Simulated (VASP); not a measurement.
Wanted: the native input for a VASP 6.6.1 run.

```yaml
Task: single point
Functional: PBE
Dispersion: D3(BJ)
Potentials_or_basis: VASP PAW PBE potentials, release 64 (Ni, C)
Cutoff: 520 eV
k_mesh: 12 × 12 × 1
Occupations: fermi-dirac, width 0.05 eV
Spin: collinear spin, ferromagnetic start
Starting_moments: "[1.0, 1.0, 1.0, 1.0, 1.0, 0.0, 0.0] μB"
Further_INCAR_settings: ALGO = Normal; EDIFF = 1e-07; NBANDS = 42
```

The structure of Ni5C2 lies in POSCAR:

```
Ni5C2
1.0
    2.4920000000      0.0000000000      0.0000000000
   -1.2460000000      2.1581353062      0.0000000000
    0.0000000000      0.0000000000     23.1860000000
Ni C
5 2
Direct
    0.0000000000      0.0000000000      0.2803415854
    0.3333333333      0.6666666667      0.3680669369
    0.6666666667      0.3333333333      0.4557922884
    0.0000000000      0.0000000000      0.5435176400
    0.3333333333      0.6666666667      0.6312429915
    0.3333333333      0.6666666667      0.7196584146
    0.6666666667      0.3333333333      0.7196584146
```

The cell was built by a generator and needn't be a form met in nature.

The input as run:

INCAR

```
  ALGO = Normal
  EDIFF = 1E-7
  ENCUT = 520
  GGA = PE
  ISIF = 2
  ISMEAR = -1
  ISPIN = 2
  IVDW = 12
  LASPH = True
  LCHARG = True
  LELF = True
  LMAXMIX = 4
  LORBIT = 11
  LREAL = False
  LVACPOTAV = True
  LVHAR = True
  LWAVE = False
  MAGMOM = 1 1 1 1 1 0 0
  NBANDS = 42
  NELM = 100
  PREC = Accurate
  SIGMA = 0.05
```

KPOINTS

```
k-points
0
Gamma
  12 12 1
```

Potentials or basis: VASP PAW PBE potentials, release 64 (Ni, C).

The run is started by

```bash
$ cat potpaw_PBE.64/Ni/POTCAR potpaw_PBE.64/C/POTCAR > POTCAR
$ mpirun -np 1 vasp_std > vasp.out
```

It gave:

```json
{"Largest force": "0.458 eV/Å", "Band gap on the k mesh": "none (metal or under the smearing width)", "Net moment": "3.13 μB per cell", "Site moments": "Ni +0.69, +0.70, +0.66, +0.62, +0.51; C -0.02, +0.04 μB", "Valence electrons inside the program's atomic spheres": "Ni 9.17, 9.29, 9.30, 9.36; C 2.65, 2.61", "Dispersion energy per atom": "-0.319 eV"}
```

Wall time 9.2 min on 1 thread of Intel(R) Xeon(R) Platinum 8488C (Sapphire Rapids), on a shared host, peak memory 0.35 GiB.
